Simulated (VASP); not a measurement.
These are PBEsol GGA, VASP's PBE PAW potentials (set 64) (plane waves; VASP) values and carry that method's errors.

A VASP calculation is set up with these files.

File KPOINTS:
```
kpoints
0
gamma
  11 11 5
0 0 0
```

### POSCAR
```
CoO
1
    2.8427354017     0.0000000000    -0.0000000000
   -1.4213677008     2.4618813868    -0.0000000000
    0.0000000000     0.0000000000     5.5994339657
Co O
2 2
Direct
  0.6666670000   0.3333330000   0.9787140640
  0.3333330000   0.6666670000   0.4787140640
  0.6666670000   0.3333330000   0.6464859360
  0.3333330000   0.6666670000   0.1464859360
```

**INCAR**
```
LREAL=.FALSE.   # projection in real space or not
ISMEAR=1   # Methfessel-Paxton
ENCUT=520
IBRION=2
PREC=Accurate
LCHARG=.FALSE.
SYSTEM=CoO
LASPH=.TRUE.
LMAXMIX=4
ISPIN=2   # spin-polarised
ALGO=Normal   # blocked Davidson
ISIF=3   # ions, shape and volume
GGA=PS
EDIFF=1E-6   # SCF stop (eV)
EDIFFG=-0.02   # ionic stop
MAGMOM=2*1.5 2*0.2
SIGMA=0.1
LORBIT=10
NELM=100
NSW=60
LWAVE=.FALSE.
```

POTCAR, in this order: Co O (PBE.64 set). Program: vasp_std.

The moments were started parallel and small (1.5 μB per Co). High-spin Co²⁺, as in real CoO, and other spin orders were not tried in this run, so the state found need not be the ground state. No Hubbard U was used.

### Question
What does the run give for the energy per atom (σ→0), cell moment, volume per atom, band gap (on the k-mesh)?

### Answer

```json
{
 "energy per atom (σ→0)": "-685.6 kJ/mol of atoms",
 "cell_moment": "3.30 μB",
 "band gap (on the k-mesh)": "none (metal, semimetal or under 0.01 eV)",
 "volume_per_atom": "9.81 Å^3/atom"
}
```

### OSZICAR
```
...
       N       E                     dE             d eps       ncg     rms          rms(c)
DAV:   1    -0.284237814105E+02   -0.33687E-03   -0.34679E-02  4097   0.157E+00    0.151E-01
DAV:   2    -0.284236757392E+02    0.10567E-03   -0.21342E-03  5398   0.653E-01    0.973E-02
DAV:   3    -0.284236295868E+02    0.46152E-04   -0.29960E-04  5419   0.368E-01    0.602E-02
DAV:   4    -0.284236056592E+02    0.23928E-04   -0.68997E-05  5586   0.135E-01    0.224E-02
DAV:   5    -0.284236032331E+02    0.24261E-05   -0.13077E-05  6078   0.380E-02    0.118E-02
DAV:   6    -0.284236030749E+02    0.15818E-06   -0.15005E-06  2568   0.196E-02
   3 F= -.28423603E+02 E0= -.28423700E+02  d E =-.220264E-03  mag=     3.3047
```

The structure was generated: CoO was put into the wurtzite type (P6_3mc), which need not be its known phase. This run relaxes it. Symmetry was kept, so distortions that lower it aren't found. The start is the result of an earlier pass.
